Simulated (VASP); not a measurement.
Calculation: PBE GGA, VASP's PBE PAW potentials (set 64) (plane waves; VASP 6.6.1).

A VASP calculation is set up with these files.

File POSCAR:
```
Mo(100) slab
1
    3.1640240712     0.0000000000     0.0000000000
    0.0000000000     3.1640240712     0.0000000000
    0.0000000000     0.0000000000    30.8869016472
Mo
10
Direct
  0.5000000000   0.0000000000   0.2746127005
  0.0000000000   0.5000000000   0.3191338222
  0.5000000000   0.0000000000   0.3729366765
  0.0000000000   0.5000000000   0.4223931711
  0.5000000000   0.0000000000   0.4752388814
  0.0000000000   0.5000000000   0.5247611186
  0.5000000000   0.0000000000   0.5776068289
  0.0000000000   0.5000000000   0.6270633235
  0.5000000000   0.0000000000   0.6808661778
  0.0000000000   0.5000000000   0.7253872995
```

KPOINTS:
```
Automatic mesh
0
Gamma
9 9 1
0 0 0
```

### INCAR
```
SYSTEM = Mo(100) slab
PREC = Normal
ENCUT = 400
EDIFF = 1E-6
NELM = 100
ALGO = Normal
LREAL = .FALSE.
LASPH = .TRUE.
ISMEAR = 1
SIGMA = 0.1
GGA = PE
LMAXMIX = 4
LWAVE = .FALSE.
LCHARG = .FALSE.
NELMIN = 4
LDIPOL = .TRUE.
IDIPOL = 3
DIPOL = 0.5 0.5 0.5
LVHAR = .TRUE.
LORBIT = 11
```

POTCAR, in this order: Mo_sv (PBE.64 set). Program: vasp_std. Read from the step before: WAVECAR.

Task: What does the run give for the energy per atom (σ→0), band gap (on the k-mesh)?

Result: 
- energy per atom (σ→0) = -10.538 eV/atom
- band gap (on the k-mesh) = none (metal, semimetal or under 0.01 eV)

**OSZICAR**
```
       N       E                     dE             d eps       ncg     rms          rms(c)
DAV:   1    -0.105376173551E+03   -0.10538E+03   -0.80270E-05  3180   0.536E-02    0.240E-02
DAV:   2    -0.105376233817E+03   -0.60266E-04   -0.53040E-04  3312   0.143E-01    0.432E-02
DAV:   3    -0.105376179783E+03    0.54033E-04   -0.33859E-04  3544   0.118E-01    0.272E-02
DAV:   4    -0.105376155314E+03    0.24470E-04   -0.80050E-05  2832   0.419E-02    0.353E-03
DAV:   5    -0.105376155492E+03   -0.17839E-06   -0.34684E-06  2404   0.693E-03
   1 F= -.10537616E+03 E0= -.10537704E+03  d E =0.265722E-02
```

The cell is a thin slab with vacuum, built from Mo (bcc): (100) face.
